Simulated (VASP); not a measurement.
OSZICAR of a VASP run on BN (space group P6_3/mmc):

**OSZICAR**
```
       N       E                     dE             d eps       ncg     rms          rms(c)
DAV:   1     0.635512040664E+02    0.63551E+02   -0.81509E+03   584   0.122E+03
DAV:   2    -0.382046571097E+02   -0.10176E+03   -0.93386E+02   836   0.254E+02
DAV:   3    -0.427251731579E+02   -0.45205E+01   -0.44935E+01   748   0.577E+01
DAV:   4    -0.427716211959E+02   -0.46448E-01   -0.46417E-01   720   0.639E+00
DAV:   5    -0.427723483251E+02   -0.72713E-03   -0.72704E-03   744   0.809E-01    0.112E+01
DAV:   6    -0.390780931270E+02    0.36943E+01   -0.91836E+00   668   0.244E+01    0.495E+00
DAV:   7    -0.386724842957E+02    0.40561E+00   -0.49912E-01   728   0.565E+00    0.299E+00
DAV:   8    -0.385358460123E+02    0.13664E+00   -0.39911E-01   708   0.473E+00    0.432E-01
DAV:   9    -0.385320364975E+02    0.38095E-02   -0.15560E-02   684   0.107E+00    0.184E-01
DAV:  10    -0.385321608703E+02   -0.12437E-03   -0.66877E-04   724   0.242E-01    0.350E-02
DAV:  11    -0.385322019762E+02   -0.41106E-04   -0.38960E-05   704   0.583E-02    0.187E-02
DAV:  12    -0.385322005710E+02    0.14052E-05   -0.14603E-05   712   0.300E-02    0.165E-03
DAV:  13    -0.385322005607E+02    0.10311E-07   -0.71217E-07   472   0.688E-03
   1 F= -.38532201E+02 E0= -.38532201E+02  d E =-.385322E+02
       N       E                     dE             d eps       ncg     rms          rms(c)
DAV:   1    -0.385334467053E+02   -0.12461E-02   -0.29695E-02   608   0.153E+00    0.130E-01
DAV:   2    -0.385327802016E+02    0.66650E-03   -0.89299E-04   664   0.253E-01    0.592E-02
DAV:   3    -0.385325927571E+02    0.18744E-03   -0.33292E-04   708   0.138E-01    0.211E-02
DAV:   4    -0.385325743212E+02    0.18436E-04   -0.42952E-05   748   0.544E-02    0.632E-03
DAV:   5    -0.385325734246E+02    0.89660E-06   -0.66015E-06   716   0.212E-02
   2 F= -.38532573E+02 E0= -.38532573E+02  d E =-.372864E-03
       N       E                     dE             d eps       ncg     rms          rms(c)
DAV:   1    -0.385351146066E+02   -0.25403E-02   -0.71934E-02   600   0.238E+00    0.201E-01
DAV:   2    -0.385335035952E+02    0.16110E-02   -0.21646E-03   668   0.394E-01    0.919E-02
DAV:   3    -0.385330506448E+02    0.45295E-03   -0.80555E-04   708   0.215E-01    0.328E-02
DAV:   4    -0.385330062041E+02    0.44441E-04   -0.10402E-04   732   0.847E-02    0.986E-03
DAV:   5    -0.385330040402E+02    0.21639E-05   -0.15941E-05   724   0.330E-02    0.649E-03
DAV:   6    -0.385330035584E+02    0.48179E-06   -0.18570E-06   452   0.126E-02
   3 F= -.38533004E+02 E0= -.38533004E+02  d E =-.802998E-03
       N       E                     dE             d eps       ncg     rms          rms(c)
DAV:   1    -0.385418082813E+02   -0.88042E-02   -0.28996E-01   584   0.479E+00    0.406E-01
DAV:   2    -0.385353179174E+02    0.64904E-02   -0.88168E-03   664   0.795E-01    0.185E-01
DAV:   3    -0.385335089784E+02    0.18089E-02   -0.31742E-03   704   0.427E-01    0.659E-02
DAV:   4    -0.385333271417E+02    0.18184E-03   -0.41523E-04   728   0.168E-01    0.194E-02
DAV:   5    -0.385333191925E+02    0.79492E-05   -0.59101E-05   700   0.638E-02    0.128E-02
DAV:   6    -0.385333173763E+02    0.18162E-05   -0.75952E-06   704   0.244E-02    0.152E-03
DAV:   7    -0.385333174342E+02   -0.57919E-07   -0.20847E-07   376   0.416E-03
   4 F= -.38533317E+02 E0= -.38533317E+02  d E =-.111687E-02
       N       E                     dE             d eps       ncg     rms          rms(c)
DAV:   1    -0.385333889413E+02   -0.71565E-04   -0.55602E-04   624   0.213E-01    0.210E-02
DAV:   2    -0.385333733534E+02    0.15588E-04   -0.24981E-05   652   0.428E-02    0.813E-03
DAV:   3    -0.385333702678E+02    0.30856E-05   -0.58321E-06   708   0.185E-02    0.302E-03
DAV:   4    -0.385333697955E+02    0.47227E-06   -0.81658E-07   448   0.791E-03
   5 F= -.38533370E+02 E0= -.38533370E+02  d E =-.523613E-04
       N       E                     dE             d eps       ncg     rms          rms(c)
DAV:   1    -0.385336926590E+02   -0.32239E-03   -0.49492E-03   584   0.636E-01    0.616E-02
DAV:   2    -0.385335564684E+02    0.13619E-03   -0.21557E-04   656   0.126E-01    0.240E-02
DAV:   3    -0.385335288135E+02    0.27655E-04   -0.51720E-05   704   0.551E-02    0.903E-03
DAV:   4    -0.385335247431E+02    0.40704E-05   -0.81203E-06   748   0.235E-02    0.290E-03
DAV:   5    -0.385335245177E+02    0.22542E-06   -0.10517E-06   412   0.884E-03
   6 F= -.38533525E+02 E0= -.38533525E+02  d E =-.207083E-03
       N       E                     dE             d eps       ncg     rms          rms(c)
DAV:   1    -0.385344943490E+02   -0.96961E-03   -0.19926E-02   584   0.128E+00    0.123E-01
DAV:   2    -0.385339514182E+02    0.54293E-03   -0.86144E-04   644   0.251E-01    0.482E-02
DAV:   3    -0.385338407151E+02    0.11070E-03   -0.20808E-04   704   0.111E-01    0.180E-02
DAV:   4    -0.385338246281E+02    0.16087E-04   -0.32141E-05   740   0.468E-02    0.577E-03
DAV:   5    -0.385338237645E+02    0.86363E-06   -0.46168E-06   708   0.176E-02
   7 F= -.38533824E+02 E0= -.38533824E+02  d E =-.506330E-03
       N       E                     dE             d eps       ncg     rms          rms(c)
DAV:   1    -0.385370643520E+02   -0.32397E-02   -0.80191E-02   584   0.256E+00    0.247E-01
DAV:   2    -0.385348789701E+02    0.21854E-02   -0.34874E-03   640   0.505E-01    0.967E-02
DAV:   3    -0.385344362034E+02    0.44277E-03   -0.83241E-04   696   0.221E-01    0.361E-02
DAV:   4    -0.385343715797E+02    0.64624E-04   -0.12860E-04   736   0.936E-02    0.116E-02
DAV:   5    -0.385343681525E+02    0.34272E-05   -0.18231E-05   724   0.350E-02    0.713E-03
DAV:   6    -0.385343676877E+02    0.46478E-06   -0.14924E-06   460   0.116E-02
   8 F= -.38534368E+02 E0= -.38534368E+02  d E =-.105025E-02
       N       E                     dE             d eps       ncg     rms          rms(c)
DAV:   1    -0.385461942944E+02   -0.11826E-01   -0.32454E-01   584   0.517E+00    0.499E-01
DAV:   2    -0.385373545783E+02    0.88397E-02   -0.14223E-02   632   0.102E+00    0.195E-01
DAV:   3    -0.385355757762E+02    0.17788E-02   -0.33317E-03   700   0.443E-01    0.728E-02
DAV:   4    -0.385353149268E+02    0.26085E-03   -0.51458E-04   724   0.187E-01    0.231E-02
DAV:   5    -0.385353016219E+02    0.13305E-04   -0.70473E-05   708   0.689E-02    0.142E-02
DAV:   6    -0.385352998295E+02    0.17924E-05   -0.63058E-06   720   0.228E-02    0.244E-03
DAV:   7    -0.385352998318E+02   -0.23092E-08   -0.34732E-07   392   0.504E-03
   9 F= -.38535300E+02 E0= -.38535300E+02  d E =-.198240E-02
       N       E                     dE             d eps       ncg     rms          rms(c)
DAV:   1    -0.385805717065E+02   -0.45272E-01   -0.13269E+00   584   0.105E+01    0.101E+00
DAV:   2    -0.385446537255E+02    0.35918E-01   -0.58701E-02   632   0.208E+00    0.395E-01
DAV:   3    -0.385374792502E+02    0.71745E-02   -0.13269E-02   696   0.889E-01    0.147E-01
DAV:   4    -0.385364232346E+02    0.10560E-02   -0.20510E-03   724   0.373E-01    0.460E-02
DAV:   5    -0.385363738851E+02    0.49350E-04   -0.25876E-04   696   0.133E-01    0.283E-02
DAV:   6    -0.385363668454E+02    0.70397E-05   -0.23401E-05   712   0.441E-02    0.489E-03
DAV:   7    -0.385363668388E+02    0.65597E-08   -0.13048E-06   428   0.979E-03
  10 F= -.38536367E+02 E0= -.38536367E+02  d E =-.304940E-02
       N       E                     dE             d eps       ncg     rms          rms(c)
DAV:   1    -0.385437583517E+02   -0.73915E-02   -0.21859E-01   584   0.424E+00    0.410E-01
DAV:   2    -0.385378263123E+02    0.59320E-02   -0.96059E-03   644   0.841E-01    0.160E-01
DAV:   3    -0.385366340261E+02    0.11923E-02   -0.22121E-03   688   0.363E-01    0.596E-02
DAV:   4    -0.385364599743E+02    0.17405E-03   -0.34117E-04   732   0.153E-01    0.187E-02
DAV:   5    -0.385364514910E+02    0.84833E-05   -0.44288E-05   688   0.549E-02    0.114E-02
DAV:   6    -0.385364503070E+02    0.11840E-05   -0.39489E-06   692   0.181E-02    0.194E-03
DAV:   7    -0.385364503076E+02   -0.60732E-09   -0.20365E-07   348   0.389E-03
  11 F= -.38536450E+02 E0= -.38536450E+02  d E =-.313287E-02
       N       E                     dE             d eps       ncg     rms          rms(c)
DAV:   1    -0.385371811465E+02   -0.73084E-03   -0.21607E-02   584   0.131E+00    0.100E-01
DAV:   2    -0.385367688072E+02    0.41234E-03   -0.50513E-04   660   0.190E-01    0.509E-02
DAV:   3    -0.385366256255E+02    0.14318E-03   -0.25467E-04   700   0.120E-01    0.159E-02
DAV:   4    -0.385366173802E+02    0.82453E-05   -0.22612E-05   712   0.399E-02    0.446E-03
DAV:   5    -0.385366170350E+02    0.34518E-06   -0.37068E-06   656   0.160E-02
  12 F= -.38536617E+02 E0= -.38536617E+02  d E =-.166727E-03
```

Question: Which electronic solver shows in the log?

Answer: It is blocked Davidson (ALGO = Normal, or the opening steps of other solvers). The INCAR had ALGO = Normal.

Question: Can the final energy be trusted as converged?

Answer: The run converged. It stopped with EDIFF = 1E-6, NELM = 100, NSW = 60 and EDIFFG = -0.02 after 12 ionic steps (LDA (Ceperley-Alder, Perdew-Zunger), plane waves, VASP's LDA PAW potentials (set 64)). Energy and stress use the plane-wave basis of the starting cell.

The structure comes from a computed database's BN entry (P6_3/mmc). Its flat layers are stacked with N over N and B over the hexagon centres, unlike ordinary h-BN, which has B over N in the same space group; how it stands against other phases isn't given here. This run relaxes it. Symmetry was kept, so distortions that lower it aren't found. The start is the result of an earlier pass.
